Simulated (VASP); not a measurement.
Calculation: PBE GGA, VASP's PBE PAW potentials (set 64) (plane waves; VASP).

VASP input:

POSCAR:
```
SiO2
1
    4.8541200000     0.0000000000     0.0000000000
   -2.4270600000     4.2037910000     0.0000000000
    0.0000000000     0.0000000000     5.3626480000
Si O
3 6
Direct
  0.0000000000   0.4688000000   0.3333330000
  0.5312000000   0.5312000000   0.0000000000
  0.4688000000   0.0000000000   0.6666670000
  0.1445400000   0.7314400000   0.5478200000
  0.2685600000   0.4131000000   0.2144870000
  0.5869000000   0.8554600000   0.8811530000
  0.7314400000   0.1445400000   0.4521800000
  0.4131000000   0.2685600000   0.7855130000
  0.8554600000   0.5869000000   0.1188470000
```

### INCAR
```
ISIF  =  2
ENCUT  =  400   # plane-wave cut-off (eV)
SYSTEM  =  SiO2
LCHARG  =  .FALSE.
LWAVE  =  .FALSE.
LREAL  =  .FALSE.   # projection in real space or not
EDIFF  =  1E-6   # SCF stop (eV)
GGA  =  PE   # PBE
NELM  =  100   # most electronic steps
ISMEAR  =  0
SIGMA  =  0.01
PREC  =  Accurate
NBANDS  =  88
ALGO  =  Normal   # blocked Davidson
LASPH  =  .TRUE.
```

KPOINTS:
```
Automatic mesh
0
Gamma
8 8 6
0 0 0
```

POTCAR, in this order: Si O (PBE.64 set). Program: vasp_std.

At this cut-off the stress carries a Pulay error, which pulls relaxed volumes low.

Problem. Predict the energy per atom (σ→0), pressure, largest force.

Solution. 
```
Quantity                       Result
---------------------  --------------
energy per atom (σ→0)  -7.882 eV/atom
pressure                     9.10 GPa
largest force              0.740 eV/Å
```

OSZICAR:
```
...
DAV:   8    -0.709216528970E+02    0.88198E-02   -0.29475E-02 10280   0.645E-01    0.178E+00
DAV:   9    -0.709320153303E+02   -0.10362E-01   -0.19086E-02  9848   0.449E-01    0.300E-01
DAV:  10    -0.709335494120E+02   -0.15341E-02   -0.12090E-03 10328   0.989E-02    0.736E-02
DAV:  11    -0.709336635512E+02   -0.11414E-03   -0.11645E-04 10128   0.442E-02    0.206E-02
DAV:  12    -0.709336674442E+02   -0.38930E-05   -0.11668E-05 10600   0.929E-03    0.122E-02
DAV:  13    -0.709336695301E+02   -0.20859E-05   -0.31110E-06  9664   0.567E-03    0.338E-03
DAV:  14    -0.709336697553E+02   -0.22515E-06   -0.16620E-07  9384   0.116E-03
   1 F= -.70933670E+02 E0= -.70933670E+02  d E =-.534489E-16
```

The structure is α-quartz from a computed database's SiO2 entry, with its cell scaled to a compressed volume; how it stands against other phases isn't given here. Neither the cell nor the atoms were relaxed at this level, so the pressure and forces are those of the compressed cell. The run is one of a series of settings (NBANDS = 88 against the base run), some of them coarse on purpose.
